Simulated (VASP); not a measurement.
# CrCoN₂: magnetic anisotropy, by functional

CrCoN₂, P6_3/mmc (no. 194), 8 atoms in the cell.

| Functional | Largest energy difference between the axes (meV per magnetic atom) | Spin moment (muB per cell) | Time (s) |
|---|---|---|---|
| PBE | 0.11 | 0.00 | 537 |
| LDA | 0.05 | 0.00 | 382 |

Limits: Only antiparallel moments were run, and another order may be the real one; the mesh and smearing weren't varied, so small differences aren't settled; the dipole interaction of the moments (shape anisotropy) isn't included; these are results with U (5 eV on Co d, 4 eV on Cr d).

## Input of the first row

INCAR.step1:
```
PREC = Accurate
ENCUT = 450
EDIFF = 1E-8
NELM = 200
ALGO = Normal
ISMEAR = 0
SIGMA = 0.05
LREAL = False
LASPH = True
LMAXMIX = 4
LORBIT = 11
LWAVE = False
LCHARG = True
GGA = PE
GGA_COMPAT = False
ISYM = 2
LDAU = True
LDAUTYPE = 2
LDAUL = 2 2 -1
LDAUU = 5 4 0
LDAUJ = 0 0 0
LDAUPRINT = 1
ISPIN = 2
MAGMOM = 3 -3 4 -4 0 0 0 0
NBANDS = 45
```

INCAR.step2, as INCAR.step1 but for:
```
- LCHARG = True
- ISPIN = 2
- MAGMOM = 3 -3 4 -4 0 0 0 0
- NBANDS = 45
+ LCHARG = False
+ LSORBIT = True
+ LORBMOM = True
+ MAGMOM = 0 0 3 0 0 -3 0 0 4 0 0 -4 0 0 0 0 0 0 0 0 0 0 0 0
+ SAXIS = 0 0 1
+ ICHARG = 11
+ NBANDS = 90
```

INCAR.step3, as INCAR.step2 but for:
```
- SAXIS = 0 0 1
+ SAXIS = 1 0 0
```

KPOINTS:
```
k-points
0
Gamma
  10 10 3
```

POSCAR:
```
CrCoN2
1.0
    2.7550963278      0.0000000000      0.0000000000
   -1.3775481639      2.3859834098      0.0000000000
    0.0000000000      0.0000000000      9.8795060000
Co Cr N
2 2 4
Direct
    0.0000000000      0.0000000000      0.5000000000
    0.0000000000      0.0000000000      0.0000000000
    0.6666666667      0.3333333333      0.7500000000
    0.3333333333      0.6666666667      0.2500000000
    0.6666666667      0.3333333333      0.3738570000
    0.3333333333      0.6666666667      0.6261430000
    0.3333333333      0.6666666667      0.8738570000
    0.6666666667      0.3333333333      0.1261430000
```

Commands (each step's output is kept before the next begins):
```
cat potpaw_PBE.64/Co/POTCAR potpaw_PBE.64/Cr_pv/POTCAR potpaw_PBE.64/N/POTCAR > POTCAR
cp INCAR.step1 INCAR
mpirun -np 4 vasp_std > vasp.out
cp INCAR.step2 INCAR
mpirun -np 4 vasp_ncl > vasp.out
cp INCAR.step3 INCAR
mpirun -np 4 vasp_ncl > vasp.out
```

Changes of the last row against the first:
```
(all steps)
- GGA = PE
+ GGA = CA
+ VOSKOWN = 1
- cat potpaw_PBE.64/Co/POTCAR potpaw_PBE.64/Cr_pv/POTCAR potpaw_PBE.64/N/POTCAR > POTCAR
+ cat potpaw_LDA.64/Co/POTCAR potpaw_LDA.64/Cr_pv/POTCAR potpaw_LDA.64/N/POTCAR > POTCAR
```

VASP 6.6.1 took 537 s on 4 cores (Intel Xeon Platinum 8488C (Sapphire Rapids)), a shared host.
